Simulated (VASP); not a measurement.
OSZICAR of a VASP run on BN (hex):

File OSZICAR:
```
       N       E                     dE             d eps       ncg     rms          rms(c)
DAV:   1     0.837727679354E+02    0.83773E+02   -0.78518E+03   576   0.118E+03
DAV:   2    -0.312070231187E+02   -0.11498E+03   -0.10368E+03   860   0.263E+02
DAV:   3    -0.375162354558E+02   -0.63092E+01   -0.62677E+01   716   0.679E+01
DAV:   4    -0.376053701341E+02   -0.89135E-01   -0.89073E-01   728   0.881E+00
DAV:   5    -0.376069211720E+02   -0.15510E-02   -0.15509E-02   728   0.114E+00    0.112E+01
DAV:   6    -0.344347941817E+02    0.31721E+01   -0.79686E+00   692   0.231E+01    0.507E+00
DAV:   7    -0.341485342020E+02    0.28626E+00   -0.53648E-01   724   0.613E+00    0.316E+00
DAV:   8    -0.340549500101E+02    0.93584E-01   -0.36319E-01   736   0.446E+00    0.499E-01
DAV:   9    -0.340541208260E+02    0.82918E-03   -0.16652E-02   668   0.114E+00    0.191E-01
DAV:  10    -0.340579331940E+02   -0.38124E-02   -0.34038E-03   612   0.510E-01    0.525E-02
DAV:  11    -0.340583701986E+02   -0.43700E-03   -0.50096E-04   696   0.237E-01    0.316E-02
DAV:  12    -0.340583818771E+02   -0.11679E-04   -0.68963E-05   644   0.798E-02    0.659E-03
DAV:  13    -0.340583835065E+02   -0.16294E-05   -0.49607E-06   760   0.193E-02    0.177E-03
DAV:  14    -0.340583841413E+02   -0.63479E-06   -0.51462E-07   500   0.782E-03
   1 F= -.34058384E+02 E0= -.34058384E+02  d E =-.340584E+02
       N       E                     dE             d eps       ncg     rms          rms(c)
DAV:   1    -0.340588370671E+02   -0.45356E-03   -0.85923E-03   644   0.841E-01    0.968E-02
DAV:   2    -0.340585567157E+02    0.28035E-03   -0.49484E-04   684   0.201E-01    0.338E-02
DAV:   3    -0.340585175863E+02    0.39129E-04   -0.11115E-04   720   0.832E-02    0.123E-02
DAV:   4    -0.340585108147E+02    0.67716E-05   -0.14298E-05   732   0.336E-02    0.511E-03
DAV:   5    -0.340585094103E+02    0.14044E-05   -0.43909E-06   720   0.167E-02    0.296E-03
DAV:   6    -0.340585092370E+02    0.17333E-06   -0.36882E-07   436   0.710E-03
   2 F= -.34058509E+02 E0= -.34058509E+02  d E =-.125096E-03
       N       E                     dE             d eps       ncg     rms          rms(c)
DAV:   1    -0.340593677774E+02   -0.85837E-03   -0.20455E-02   644   0.130E+00    0.150E-01
DAV:   2    -0.340586988984E+02    0.66888E-03   -0.11868E-03   656   0.311E-01    0.521E-02
DAV:   3    -0.340586066388E+02    0.92260E-04   -0.26228E-04   728   0.128E-01    0.190E-02
DAV:   4    -0.340585906204E+02    0.16018E-04   -0.34026E-05   736   0.517E-02    0.783E-03
DAV:   5    -0.340585874579E+02    0.31625E-05   -0.10361E-05   716   0.256E-02    0.453E-03
DAV:   6    -0.340585871752E+02    0.28272E-06   -0.87290E-07   476   0.109E-02
   3 F= -.34058587E+02 E0= -.34058587E+02  d E =-.203034E-03
       N       E                     dE             d eps       ncg     rms          rms(c)
DAV:   1    -0.340586337451E+02   -0.46287E-04   -0.48348E-04   604   0.192E-01    0.182E-02
DAV:   2    -0.340586220794E+02    0.11666E-04   -0.15964E-05   656   0.369E-02    0.774E-03
DAV:   3    -0.340586193430E+02    0.27364E-05   -0.62857E-06   712   0.192E-02    0.297E-03
DAV:   4    -0.340586190022E+02    0.34079E-06   -0.81962E-07   400   0.851E-03
   4 F= -.34058619E+02 E0= -.34058619E+02  d E =-.318270E-04
       N       E                     dE             d eps       ncg     rms          rms(c)
DAV:   1    -0.340588446465E+02   -0.22530E-03   -0.42468E-03   596   0.570E-01    0.536E-02
DAV:   2    -0.340587420437E+02    0.10260E-03   -0.13761E-04   636   0.108E-01    0.231E-02
DAV:   3    -0.340587165693E+02    0.25474E-04   -0.55359E-05   708   0.571E-02    0.884E-03
DAV:   4    -0.340587134934E+02    0.30758E-05   -0.80255E-06   740   0.249E-02    0.344E-03
DAV:   5    -0.340587129071E+02    0.58630E-06   -0.21197E-06   580   0.124E-02
   5 F= -.34058713E+02 E0= -.34058713E+02  d E =-.125732E-03
       N       E                     dE             d eps       ncg     rms          rms(c)
DAV:   1    -0.340594179002E+02   -0.70441E-03   -0.17039E-02   604   0.114E+00    0.107E-01
DAV:   2    -0.340590115370E+02    0.40636E-03   -0.54707E-04   644   0.216E-01    0.463E-02
DAV:   3    -0.340589100160E+02    0.10152E-03   -0.22202E-04   704   0.114E-01    0.176E-02
DAV:   4    -0.340588979421E+02    0.12074E-04   -0.31613E-05   740   0.495E-02    0.685E-03
DAV:   5    -0.340588957056E+02    0.22365E-05   -0.90725E-06   700   0.246E-02    0.397E-03
DAV:   6    -0.340588955539E+02    0.15166E-06   -0.77753E-07   440   0.105E-02
   6 F= -.34058896E+02 E0= -.34058896E+02  d E =-.308379E-03
       N       E                     dE             d eps       ncg     rms          rms(c)
DAV:   1    -0.340613334463E+02   -0.24377E-02   -0.67960E-02   604   0.227E+00    0.215E-01
DAV:   2    -0.340597035242E+02    0.16299E-02   -0.21940E-03   640   0.433E-01    0.925E-02
DAV:   3    -0.340592980206E+02    0.40550E-03   -0.88725E-04   708   0.229E-01    0.352E-02
DAV:   4    -0.340592493873E+02    0.48633E-04   -0.12716E-04   736   0.992E-02    0.138E-02
DAV:   5    -0.340592404447E+02    0.89425E-05   -0.36714E-05   700   0.494E-02    0.794E-03
DAV:   6    -0.340592400800E+02    0.36471E-06   -0.34265E-06   632   0.211E-02
   7 F= -.34059240E+02 E0= -.34059240E+02  d E =-.652905E-03
       N       E                     dE             d eps       ncg     rms          rms(c)
DAV:   1    -0.340681481529E+02   -0.89077E-02   -0.26891E-01   604   0.452E+00    0.426E-01
DAV:   2    -0.340616908285E+02    0.64573E-02   -0.86335E-03   636   0.859E-01    0.184E-01
DAV:   3    -0.340600736756E+02    0.16172E-02   -0.35396E-03   700   0.457E-01    0.700E-02
DAV:   4    -0.340598808978E+02    0.19278E-03   -0.50585E-04   720   0.198E-01    0.275E-02
DAV:   5    -0.340598445554E+02    0.36342E-04   -0.14753E-04   704   0.988E-02    0.158E-02
DAV:   6    -0.340598433530E+02    0.12024E-05   -0.13849E-05   636   0.421E-02    0.176E-03
DAV:   7    -0.340598435898E+02   -0.23677E-06   -0.58232E-07   488   0.779E-03
   8 F= -.34059844E+02 E0= -.34059844E+02  d E =-.125641E-02
       N       E                     dE             d eps       ncg     rms          rms(c)
DAV:   1    -0.340934127327E+02   -0.33569E-01   -0.10536E+00   608   0.892E+00    0.843E-01
DAV:   2    -0.340680472512E+02    0.25365E-01   -0.33500E-02   644   0.169E+00    0.365E-01
DAV:   3    -0.340616059866E+02    0.64413E-02   -0.14099E-02   696   0.910E-01    0.139E-01
DAV:   4    -0.340608467740E+02    0.75921E-03   -0.20069E-03   720   0.393E-01    0.550E-02
DAV:   5    -0.340606935743E+02    0.15320E-03   -0.59863E-04   700   0.198E-01    0.312E-02
DAV:   6    -0.340606873449E+02    0.62294E-05   -0.55519E-05   628   0.840E-02    0.349E-03
DAV:   7    -0.340606882041E+02   -0.85916E-06   -0.23623E-06   576   0.149E-02
   9 F= -.34060688E+02 E0= -.34060688E+02  d E =-.210103E-02
```

Q: Which electronic solver shows in the log?

A: It is blocked Davidson (ALGO = Normal, or the opening steps of other solvers). The INCAR had ALGO = Normal.

Q: Can the final energy be trusted as converged?

A: Only in part. Self-consistency was reached and the forces met EDIFFG, but the layer spacing hadn't settled: c grew from 8.64 to 8.91 Å in this run, and the energy fell by more at each of the last steps, by 2 meV in the final one. It stopped with EDIFF = 1E-6, NELM = 100, NSW = 60 and EDIFFG = -0.02 after 9 ionic steps (revPBE GGA, plane waves, VASP's PBE PAW potentials (set 64)). Energy and stress use the plane-wave basis of the starting cell. Without a dispersion term in the relaxation, distances and binding between the weakly bound layers, chains or molecules are unreliable, and so is what depends on them.

The compound is BN in the hex structure. This run relaxes it. Symmetry was kept, so distortions that lower it aren't found. The start is the result of an earlier pass.
